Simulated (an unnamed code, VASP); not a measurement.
# Cross-check of TiTe2 between VASP and the unnamed code, part 2 of 2

Wanted: the spread between two codes on one cell, functional and k mesh. The cell is taken from a series of runs on this material, whose earlier steps may have relaxed, scaled, displaced or heated it; both programs get it as it stands.

VASP 6.6.1 and the unnamed code.

So far: The structure; VASP: zone-centre phonons, PBE, pair 1.

**3. The unnamed code: zone-centre phonons, PBE, pair 1**

Level of this step: the unnamed code beside VASP: Kohn-Sham DFT, plane waves, PBE (unnamed code).

The unnamed code runs on its PAW soft_1 files.

The same cell, functional, mesh and smearing now go to the unnamed code, which takes its cutoff from its data sets.

input.yaml

```yaml
crystal:
  lattice:
    - [3.7103899003, 0.0, 0.0]
    - [-1.8551949501, 3.2457494057, 0.0]
    - [0.0, 0.0, 31.0]
  atoms:
    - { symbol: Ti, position: [0.3340495073, 0.6680990146, 0.3225806452] }
    - { symbol: Te, position: [0.6663085797, 0.3326171593, 0.3803736769] }
    - { symbol: Te, position: [0.6663085797, 0.3326171593, 0.2647876134] }
  periodic: [true, true, false]
kpoints:
  mp_grid: { grid: [12, 12, 1] }
hamiltonian:
  xc: pbe
  pseudopotentials: { kind: paw, paw: { folder: soft_1 } }
scf:
  occupations: { method: gaussian, width: 0.01 }
output:
  eigenvalues: true
phonons:
  method: dfpt
```

Run with:

```bash
> dft run input.yaml --threads 4 --pin off --max-ram 16384MiB --backend cpu --events-out ev --progress --plain --runs-dir out
```

Numbers of over 12 decimals in the logs are rounded to 6 here.

The program printed:

```text
Warning: crystal.symmetry: narrowed to the stabiliser of the run's FFT grids — unitary ops 4 → 2. A phonons.method: dfpt run fills in the rows of the dynamical matrix that it does not solve by its symmetry operations, which is exact only for operations that map its FFT grids onto themselves: filled in by any other, the frequencies could depend on the order in which like atoms are typed, or, by more than the grids' own error, on where the crystal sits among the grids' points. Excluded: 2 operations. The run can therefore solve more perturbations, solve them on more k-points, or both, and cost more. [rest of the remark cut]
Engine: dft, aarch64-unknown-linux-gnu
Pseudopotentials: kind: paw
Pseudopotential: Ti, paw, valence charge 12, recommended cutoff 420 eV (normal), soft_1/Ti.paw
Pseudopotential: Te, paw, valence charge 16, recommended cutoff 420 eV (normal), soft_1/Te.paw
Functional definition: PBE
  parameter kappa = 0.804
  parameter beta = 0.066725
  exchange = pbe_x(kappa = kappa, mu = beta*pi^2/3)
  correlation = pbe_c(beta = beta)
Crystal: 3 atoms, lattice volume = 373.333 Å³
Basis set: ecut = 420 eV, 7355 PW (Γ), exchange–correlation on 50×50×432 points (8 copies of the dense FFT grid, shifted against one another)
Bands: 27, of which v1, the nominal top of the filled ones, is band 22 counted from 1 (21 counted from 0)
Symmetry: 4 space group operations
k-points: 43 of 144 (irreducible under 2 space group operations, time reversal used)
Non-local potential: Ti, projectors of the file, l = 0: 3, l = 1: 2, l = 2: 3, l = 3: 1
Non-local potential: Te, projectors of the file, l = 0: 2, l = 1: 2, l = 2: 2, l = 3: 1
PAW form: soft (Blöchl's): semilocal exchange-correlation on the pseudo side does not see the compensation charge
PAW one-centre angular grid: Ti, 590 points (default); XC on 64 Gauss nodes
PAW one-centre angular grid: Te, 590 points (default); XC on 64 Gauss nodes
Initial density: superposition of atomic densities (neutral atoms: chi_scale 0, normalization atom)
Initial wavefunctions: pseudopotential atomic-orbital guess
Functional: x = pbe(κ = 0.804, μ = 0.219515), c = pbe(β = 0.066725)
SCF iter   1: F=—  HF=-16461.810819 eV  |F-HF|=—  |Δ(HF+E_count)|=         —  Δρ=1.45e-2  dr2=1.37e0  ethr=3.10e-3  ⟨swp⟩=16.2  Hψ=8488  notcnv=0
preconditioner: auto → Resta (q_TF=auto, 1.910 Å⁻¹)  ε∞=2.6  [insulator: Δε(μ)=0.070 eV  Ē_g=6.163 eV  σ=0.010 eV  W_gap=1.00  n_scr=18 (ndim 8)  ℏωp=7.7 eV  f_vac=0.744  D(μ)=0.00/eV (n_scr^D=0)  ε∞_Penn≈2.6  vacuum switching on, ρ_ref=2.8e-3 e/Å³]
SCF iter   2: F=—  HF=-16461.586723 eV  |F-HF|=—  |Δ(HF+E_count)|=   2.24e-1  Δρ=9.41e-3  dr2=4.39e-1  ethr=3.10e-3  ⟨swp⟩=3.3  Hψ=2204  notcnv=0  defer=41
SCF iter   3: F=—  HF=-16461.711003 eV  |F-HF|=—  |Δ(HF+E_count)|=   1.24e-1  Δρ=1.51e-2  dr2=2.00e0  ethr=9.98e-4  ⟨swp⟩=3.8  Hψ=2293  notcnv=0  defer=41  recentre
SCF iter   4: F=—  HF=-16461.544499 eV  |F-HF|=—  |Δ(HF+E_count)|=   1.67e-1  Δρ=3.06e-3  dr2=6.13e-2  ethr=9.98e-4  ⟨swp⟩=3.5  Hψ=1915  notcnv=0  defer=42
SCF iter   5: F=—  HF=-16461.543187 eV  |F-HF|=—  |Δ(HF+E_count)|=   1.31e-3  Δρ=4.23e-4  dr2=6.10e-4  ethr=1.39e-4  ⟨swp⟩=2.9  Hψ=1884  notcnv=0  defer=42
SCF iter   6: F=—  HF=-16461.543549 eV  |F-HF|=—  |Δ(HF+E_count)|=   3.62e-4  Δρ=2.61e-4  dr2=2.97e-4  ethr=1.39e-6  ⟨swp⟩=3.4  Hψ=2758  notcnv=0  defer=42
SCF iter   7: F=—  HF=-16461.543609 eV  |F-HF|=—  |Δ(HF+E_count)|=   5.93e-5  Δρ=7.00e-5  dr2=1.62e-5  ethr=6.74e-7  ⟨swp⟩=2.4  Hψ=1443  notcnv=0  defer=42
SCF iter   8: F=—  HF=-16461.543611 eV  |F-HF|=—  |Δ(HF+E_count)|=   2.24e-6  Δρ=4.35e-5  dr2=3.68e-6  ethr=3.69e-8  ⟨swp⟩=3.3  Hψ=1924  notcnv=0  defer=42
SCF iter   9: F=—  HF=-16461.543672 eV  |F-HF|=—  |Δ(HF+E_count)|=   6.15e-5  Δρ=9.13e-6  dr2=2.33e-7  ethr=8.36e-9  ⟨swp⟩=3.0  Hψ=2368  notcnv=0  defer=42
SCF iter  10: F=—  HF=-16461.543672 eV  |F-HF|=—  |Δ(HF+E_count)|=   3.27e-8  Δρ=5.18e-6  dr2=8.88e-8  ethr=5.29e-10  ⟨swp⟩=3.6  Hψ=2456  notcnv=0  defer=42
SCF iter  11: F=—  HF=-16461.543672 eV  |F-HF|=—  |Δ(HF+E_count)|=   4.21e-9  Δρ=2.89e-6  dr2=6.09e-8  ethr=2.02e-10  ⟨swp⟩=3.0  Hψ=2111  notcnv=0  defer=42
SCF iter  12: F=—  HF=-16461.543672 eV  |F-HF|=—  |Δ(HF+E_count)|=   6.55e-9  Δρ=6.60e-7  dr2=3.61e-9  ethr=1.38e-10  ⟨swp⟩=2.3  Hψ=1497  notcnv=0  defer=42
SCF iter  13: F=—  HF=-16461.543672 eV  |F-HF|=—  |Δ(HF+E_count)|=  8.08e-10  Δρ=3.78e-7  dr2=1.02e-9  ethr=8.21e-12  ⟨swp⟩=2.4  Hψ=1597  notcnv=0  defer=42
SCF iter  14: F=—  HF=-16461.543672 eV  |F-HF|=—  |Δ(HF+E_count)|=  1.20e-10  Δρ=8.53e-8  dr2=5.08e-11  ethr=2.32e-12  ⟨swp⟩=3.0  Hψ=1640  notcnv=0  defer=42
SCF iter  15: F=-16461.543672 eV  HF=-16461.543672 eV  |F-HF|=1.38e-10  |Δ(HF+E_count)|=  3.64e-11  Δρ=7.62e-9  dr2=6.22e-13  ethr=1.00e-12  ⟨swp⟩=20.1  Hψ=8293  notcnv=0
SCF 1 converged in 15 iterations: F = -16461.543672 eV  dr2 = 6.22e-13
  greatest PAW one-centre occupation: 0.999 electrons in one spin orbital (limit 2), on the Ti atom at site 0 (counted from 0), in its partial waves of l = 0
DFPT response loops at Γ: preconditioner auto → none (the input reference at scf.mixing.eps_inf says where Resta's filter doesn't serve); β = 0.50; Broyden in place of MSR1
SCF converged after 15 iterations
Free energy (F): -16461.543672 eV
Harris-Foulkes:  -16461.543672 eV  (|F-HF|=1.38e-10)
Internal energy: -16461.543672 eV  (E = F + TS)
E sigma→0 (E₀):  -16461.543672 eV
Fermi energy:    -5.184937 eV
--- Per-component energies (eV) ---
  E_band       = -1330.447425
  E_kinetic    = 623.969155
  E_local      = -89920.454909  (includes V_loc(G=0)·N_el)
  E_nonlocal   = 193.621627
  E_hartree    = 44544.182421
  E_xc         = -360.262158
  E_vxc        = -348.210590  (∫ρ·V_xc dr)
  E_paw        = -10385.883124  (= ΣΔE_a)
  E_vpaw       = -967.737771  (= ΣTr[D̂ρ^β])
  E_aug_tail   = 0.000108  (compensation charges beyond the density's cutoff)
  E_ewald      = 38843.283210
  E_smearing   = -0.000000  (= −TS)
  E_closure    = -0.000000  (closes the sum)
  Σ components = -16461.543672   (vs F -16461.543672, Δ=0.00e0)
--- Band table (eV; the first three rows and the last of 43) ---
  k-point 0: bands = [... 18 lower, -6.0199, -5.9587, -5.2908, -5.2335, -4.4267, -2.4616, -2.4291, -2.3454, ... 1 higher]
  k-point 1: bands = [... 18 lower, -6.2715, -5.9264, -5.4004, -5.3440, -4.4581, -2.7398, -2.6918, -2.4187, ... 1 higher]
  k-point 2: bands = [... 18 lower, -6.5429, -5.8389, -5.7367, -5.6142, -4.5948, -3.1524, -3.0461, -2.7582, ... 1 higher]
  k-point 42: bands = [... 18 lower, -7.8338, -7.3427, -7.2194, -5.9063, -4.6902, -3.4547, -3.3431, -2.9358, ... 1 higher]
--- Phonons (Γ-DFPT): 9 representative perturbations + reference, on 43 of 144 k-points (Σ response iterations 34) ---
  ASR residual: 4.302e-5 → 0.000e0 eV/Å²; symmetrization residual: 1.197e-5 eV/Å²
  The last average, over the group as it would stand without the narrowing to the FFT grids, took up to 4.168e-6 eV/Å² of the zone centre's force constants
  ASR residual per site (eV/Å²): 4.30e-5 2.22e-5 2.06e-5
  Γ frequencies (cm⁻¹): 0.00 0.00 0.00 57.01 58.90 147.46 179.15 187.64 258.94
  non-analytic LO–TO correction: not included (Born effective charges unavailable; polar crystals: no LO–TO splitting at Γ)
```

It took 2 min on 4 threads of Arm Neoverse V1, shared host; peak memory 1.8 GiB.

**4. Side by side**

Known differences besides the potentials themselves: the unnamed code cuts the interaction across the vacuum, VASP repeats the sheet without a dipole correction; the data sets hold 44 valence electrons in the unnamed code (on its PAW soft_1 files) and 24 in VASP; the cutoff is 420 eV in the unnamed code and 500 eV in VASP. Total energies have different zeros and are not compared.

The two programs side by side:

```csv
quantity,unnamed code,VASP,difference
optical mode 1 (cm⁻¹),57.0,56.9,+0.23 %
optical mode 2 (cm⁻¹),58.9,58.8,+0.18 %
optical mode 3 (cm⁻¹),147.5,147.7,-0.17 %
optical mode 4 (cm⁻¹),179.2,179.6,-0.25 %
optical mode 5 (cm⁻¹),187.6,187.9,-0.13 %
optical mode 6 (cm⁻¹),258.9,258.6,+0.14 %
```

Modes are paired by rising frequency, not by their patterns, so a pair may set unlike modes beside each other; they are those without the splitting of longitudinal modes. Where the cell holds vacuum, a pressure given here is an average over it and none of the material.

**5. VASP: zone-centre phonons, PBE, pair 2**

Second derivatives magnify differences that forces hide, and they need a tight electronic threshold.

INCAR

```
SYSTEM = TiTe2
PREC = Accurate
ENCUT = 500
EDIFF = 1E-08
NELM = 120
ISMEAR = 0
SIGMA = 0.01
LREAL = .FALSE.
ALGO = Normal
GGA = PE
NBANDS = 18
LASPH = .TRUE.
LORBIT = 11
LWAVE = .FALSE.
LCHARG = .FALSE.
ISIF = 2
IBRION = 8
GGA_COMPAT = .FALSE.
EFERMI = MIDGAP
NELMDL = -8
KPAR = 2
```

POSCAR

```
TiTe2
1.0
    3.7478685862      0.0000000000      0.0000000000
   -1.8739342931      3.2132919116      0.0000000000
    0.0000000000      0.0000000000     31.0000000000
Ti Te
1 2
Direct
    0.3325691404      0.6651382807      0.3225806452
    0.6670487632      0.3340975263      0.3803739500
    0.6670487632      0.3340975263      0.2647873404
```

KPOINTS

```
Automatic mesh
0
Gamma
12 12 1
0 0 0
```

Potentials, in the order of the species: Ti_sv and Te (PBE family, release 64).

Run with:

```bash
> mpirun -np 2 vasp_std
```

The program printed:

```text
[... set-up lines as in an earlier step ...]
 entering main loop
       N       E                     dE             d eps       ncg     rms          rms(c)
DAV:   1     0.146436024238E+03    0.14644E+03   -0.98625E+03  1900   0.934E+02
DAV:   2     0.105618129484E+01   -0.14538E+03   -0.14314E+03  2120   0.217E+02
DAV:   3    -0.170397909585E+02   -0.18096E+02   -0.17982E+02  2828   0.706E+01
DAV:   4    -0.180981682612E+02   -0.10584E+01   -0.10535E+01  2106   0.165E+01
[...]
DAV:  31    -0.158795939504E+02   -0.10727E-06   -0.96779E-10  1338   0.238E-04    0.338E-05
DAV:  32    -0.158795939728E+02   -0.22312E-07    0.65389E-10   994   0.831E-05    0.347E-05
DAV:  33    -0.158795939770E+02   -0.42764E-08    0.84925E-10   894   0.462E-05
   1 F= -.15879594E+02 E0= -.15879594E+02  d E =-.320780E-15
 Linear response reoptimize wavefunctions to high precision
DAV:   1    -0.158795939815E+02   -0.45065E-08    0.84078E-10  1120   0.331E-05
DAV:   2    -0.158795939815E+02    0.41837E-10    0.87401E-10   898   0.123E-05
 Linear response DOF=           6
 Linear response progress:
[...]
RMM:  14    -0.413218994311E-01   -0.11723E-07   -0.68148E-08  4198   0.894E-05    0.708E-06
RMM:  15    -0.413219175567E-01   -0.18126E-07   -0.16660E-08  4096   0.515E-05    0.297E-06
RMM:  16    -0.413219091393E-01    0.84174E-08   -0.29942E-08  4127   0.290E-05    0.219E-06
 first order change of Fermi-energy   0.46218E+00
 force on displaced ion       2 direction 2 :   0.000  -1.958  -0.056
 Linear response progress:
  Degree of freedom:   6/  6
       N       E                     dE             d eps       ncg     rms          rms(c)
RMM:   1    -0.823768281309E-01   -0.82377E-01    0.36782E-02  3622   0.120E+00
RMM:   2    -0.811588205692E-01    0.12180E-02   -0.47651E-03  3370   0.338E-01    0.114E-01
RMM:   3    -0.813526489203E-01   -0.19383E-03   -0.10089E-03  2985   0.229E-01    0.130E-01
RMM:   4    -0.811550445233E-01    0.19760E-03   -0.41548E-04  2982   0.167E-01    0.499E-02
[...]
RMM:  17    -0.812246383171E-01   -0.14732E-07   -0.49674E-08  4014   0.560E-05    0.939E-06
RMM:  18    -0.812246487686E-01   -0.10451E-07   -0.42892E-08  3772   0.415E-05    0.899E-06
RMM:  19    -0.812246505393E-01   -0.17707E-08   -0.39473E-08  3687   0.302E-05    0.634E-06
 first order change of Fermi-energy   0.77170E+00
 force on displaced ion       2 direction 3 :  -0.000  -0.024  -7.607
 Linear response finished
```

OUTCAR, selected parts (step 5):

```text
  Total        0.1410593      0.4169119      0.0392475      0.0000000      0.0000000      0.0000000
  in kB        0.6053634      1.7891991      0.1684326      0.0000000      0.0000000      0.0000000
  external PRESSURE =       0.8543317 kB  Pullay stress =       0.0000000 kB

 POSITION                                       TOTAL-FORCE (eV/Angst)
 -----------------------------------------------------------------------------------
      0.00000      2.13728     10.00000        -0.000000     -0.001154      0.000000
      1.87393      1.07355     11.79159         0.000000      0.000577      0.014637
      1.87393      1.07355      8.20841         0.000000      0.000577     -0.014637
 -----------------------------------------------------------------------------------
    total drift:                               -0.000000     -0.000288     -0.000018

[... 1 part as in an earlier step ...]

[... 1 further part left out ...]
```

**6. The unnamed code: zone-centre phonons, PBE, pair 2**

The same cell, functional, mesh and smearing now go to the unnamed code, which takes its cutoff from its data sets.

The cell is taken from a series of runs on this material, whose earlier steps may have relaxed, scaled, displaced or heated it; both programs get it as it stands.

input.yaml, the sections that differ from step 3:

```yaml
crystal:
  lattice:
    - [3.7478685862, 0.0, 0.0]
    - [-1.8739342931, 3.2132919116, 0.0]
    - [0.0, 0.0, 31.0]
  atoms:
    - { symbol: Ti, position: [0.3325691404, 0.6651382807, 0.3225806452] }
    - { symbol: Te, position: [0.6670487631, 0.3340975263, 0.38037395] }
    - { symbol: Te, position: [0.6670487631, 0.3340975263, 0.2647873404] }
  periodic: [true, true, false]
# kpoints, hamiltonian, scf, output, phonons: as in step 3
```

Run with:

```bash
> dft run input.yaml --threads 4 --pin off --max-ram 16384MiB --backend cpu --events-out ev --progress --plain --runs-dir out
```

The program printed:

```text
[...]
Crystal: 3 atoms, lattice volume = 373.333 Å³
Basis set: ecut = 420 eV, 7339 PW (Γ), exchange–correlation on 54×54×432 points (8 copies of the dense FFT grid, shifted against one another)
Bands: 27, of which v1, the nominal top of the filled ones, is band 22 counted from 1 (21 counted from 0)
Symmetry: 4 space group operations
[...]
k-point 2: bands = [... 18 lower, -6.5152, -5.9088, -5.6922, -5.6913, -4.5760, -3.1068, -3.0529, -2.8330, ... 1 higher]
  k-point 42: bands = [... 18 lower, -7.8520, -7.3683, -7.2187, -5.9328, -4.6634, -3.4965, -3.3480, -2.9268, ... 1 higher]
[...]
ASR residual: 7.964e-5 → 0.000e0 eV/Å²; symmetrization residual: 4.194e-5 eV/Å²
[...]
ASR residual per site (eV/Å²): 7.96e-5 2.72e-5 2.75e-5
  Γ frequencies (cm⁻¹): 0.00 0.00 0.00 56.98 58.93 147.46 179.54 187.44 258.93
[...]
[key lines of the parts left out:]
SCF converged after 14 iterations
Free energy (F): -16461.543689 eV
Fermi energy:    -5.181724 eV
```

Run time: 2.4 min. Hardware: 4 threads of Arm Neoverse V1, shared host; peak memory 1.8 GiB.

**7. Side by side**

What differs besides the data sets and the points named for the pairs above, as far as they apply: the data sets hold 44 valence electrons in the unnamed code (on its PAW soft_1 files) and 24 in VASP. Total energies have different zeros and are not compared.

Compared:

```csv
quantity,unnamed code,VASP,difference
optical mode 1 (cm⁻¹),57.0,56.9,+0.18 %
optical mode 2 (cm⁻¹),58.9,58.8,+0.20 %
optical mode 3 (cm⁻¹),147.5,147.7,-0.18 %
optical mode 4 (cm⁻¹),179.5,179.8,-0.16 %
optical mode 5 (cm⁻¹),187.4,187.8,-0.19 %
optical mode 6 (cm⁻¹),258.9,258.7,+0.09 %
```

Modes are paired by rising frequency, not by their patterns, so a pair may set unlike modes beside each other; they are those without the splitting of longitudinal modes. Where the cell holds vacuum, a pressure given here is an average over it and none of the material.

**8. Outcome**

| Property | Result |
| --- | --- |
| r.m.s. difference of the optical zone-centre modes, each program's sorted by frequency (zone-centre phonons, PBE, pair 1) | 0.29 cm⁻¹ |
| r.m.s. difference of the optical zone-centre modes, each program's sorted by frequency (zone-centre phonons, PBE, pair 2) | 0.25 cm⁻¹ |

What this shows: The r.m.s. difference of the optical zone-centre modes, each program's sorted by frequency is 0.29 cm⁻¹ (zone-centre phonons, PBE, pair 1). The data sets hold unlike numbers of valence electrons (44 in the unnamed code and 24 in VASP), so part of the differences may come from the potentials. How closely two codes agree says nothing of how well the functional describes the real material.

[Lines on the potential files, build, host, timing and source positions are cut from VASP's logs without a mark.]

[Logs are printed without paths, hosts, clocks, repeated set-up lines and the standing remarks that a program may print on its own settings, such as how far it seeks lower states.]

[Hosts, paths, dates, database ids (printed as entryN), source tags and the programs' standing remarks are cut or masked in the printed files.]

[VASP runs that did not converge can be left out without a line of their own.]
